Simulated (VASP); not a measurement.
**Ta8N7O (a cell with a defect): relaxation of cell and atoms with PBE**

Crystal: Ta8N7O (a cell with a defect).

```
CELL_PARAMETERS angstrom
0.00000 4.40000 4.40000
4.40000 0.00000 4.40000
4.40000 4.40000 0.00000
ATOMIC_POSITIONS crystal
Ta 0.00000 0.00000 0.00000
Ta 0.00000 0.00000 0.50000
Ta 0.00000 0.50000 0.00000
Ta 0.00000 0.50000 0.50000
Ta 0.50000 0.00000 0.00000
Ta 0.50000 0.00000 0.50000
Ta 0.50000 0.50000 0.00000
Ta 0.50000 0.50000 0.50000
N 0.25000 0.25000 0.75000
N 0.25000 0.75000 0.25000
N 0.25000 0.75000 0.75000
N 0.75000 0.25000 0.25000
N 0.75000 0.25000 0.75000
N 0.75000 0.75000 0.25000
N 0.75000 0.75000 0.75000
O 0.25000 0.25000 0.25000
```

The cell was built by a generator and needn't be a form met in nature.

```json
{
  "Program": "VASP 6.6.1",
  "Task": "relaxation of cell and atoms",
  "Functional": "PBE",
  "Potentials or basis": "VASP PAW PBE potentials, release 64 (Ta_pv, N, O)",
  "Cutoff": "600 eV",
  "k mesh": "8 × 8 × 8",
  "Occupations": "methfessel-paxton, width 0.2 eV",
  "Spin": "no spin polarisation",
  "Further INCAR settings": "ALGO = Normal; EDIFF = 1e-06; IBRION = 2; EDIFFG = -0.02; NSW = 40; ISIF = 3"
}
```

The relaxed volume is 10.88 Å³/atom and the relaxed cell is a = 6.268 Å, b = 6.268 Å, c = 6.268 Å, α = 60.00°, β = 60.00°, γ = 60.00°. The space group after relaxing (to 0.05 Å) is Fm-3m (No. 225) and the energy gained by relaxing is 19.9 meV/atom. The ionic steps are 7. The pressure after relaxing is 0.0 GPa and the band gap on the k mesh is none (metal or under the smearing width).

Forces in eV/Å, atoms in the order of the input:
```
Ta   0.000  0.000  0.000
Ta   0.000  0.000  0.003
Ta   0.000  0.003  0.000
Ta  -0.003  0.000  0.000
Ta   0.003  0.000  0.000
Ta   0.000 -0.003  0.000
Ta   0.000  0.000 -0.003
Ta   0.000  0.000  0.000
N    0.000  0.000  0.000
N    0.000  0.000  0.000
N    0.000  0.000  0.000
N    0.000  0.000  0.000
N    0.000  0.000  0.000
N    0.000  0.000  0.000
N    0.000  0.000  0.000
O    0.000  0.000  0.000
```

The path:
```tsv
step	energy change (eV)	largest force (eV/Å)	pressure (GPa)	volume (Å³)
1	0.0000	1.0372	5.76	170.37
2	-0.0730	0.5667	-10.48	179.98
3	-0.1799	0.7785	-3.98	175.70
4	-0.3119	0.2073	0.18	174.24
5	-0.3182	0.0185	-0.64	174.48
6	-0.3176	0.0186	0.86	173.59
7	-0.3191	0.0027	0.01	174.09
```

Final structure:
```
Ta N O
1.0
     0.00000    4.43184    4.43184
     4.43184    0.00000    4.43184
     4.43184    4.43184    0.00000
Ta N O
8 7 1
Direct
  0.00000 0.00000 0.00000
  0.99141 0.99141 0.50859
  0.99141 0.50859 0.99141
  0.99141 0.50859 0.50859
  0.50859 0.99141 0.99141
  0.50859 0.99141 0.50859
  0.50859 0.50859 0.99141
  0.50000 0.50000 0.50000
  0.25000 0.25000 0.75000
  0.25000 0.75000 0.25000
  0.25000 0.75000 0.75000
  0.75000 0.25000 0.25000
  0.75000 0.25000 0.75000
  0.75000 0.75000 0.25000
  0.75000 0.75000 0.75000
  0.25000 0.25000 0.25000
```

Levels at points of the mesh, in eV from the Fermi level:
```
           k point  band 60  band 61  band 62  band 63  band 64  band 65  band 66  band 67  band 68  band 69
(0.00, 0.00, 0.00)    -2.08    -2.08    -2.08     0.04     0.04     0.52     1.57     1.57     1.57     1.79
(0.50, 0.00, 0.00)    -2.14    -1.64    -1.64    -0.93    -0.81    -0.62    -0.62    -0.17    -0.17     1.98
(0.50, 0.50, 0.00)    -0.71    -0.57    -0.57    -0.37     0.14     0.42     0.45     0.45     0.58     0.59
```

Wall time 11 min on 8 MPI ranks on Intel(R) Xeon(R) Platinum 8259CL CPU @ 2.50GHz (Skylake/Cascade Lake), with other jobs on the host, peak memory 0.61 GiB a rank.

Caveat: an odd number of electrons without spin polarisation forces a metal; a magnetic or distorted state may lie lower. The run has no spin-orbit coupling, so splittings on Ta are missing.
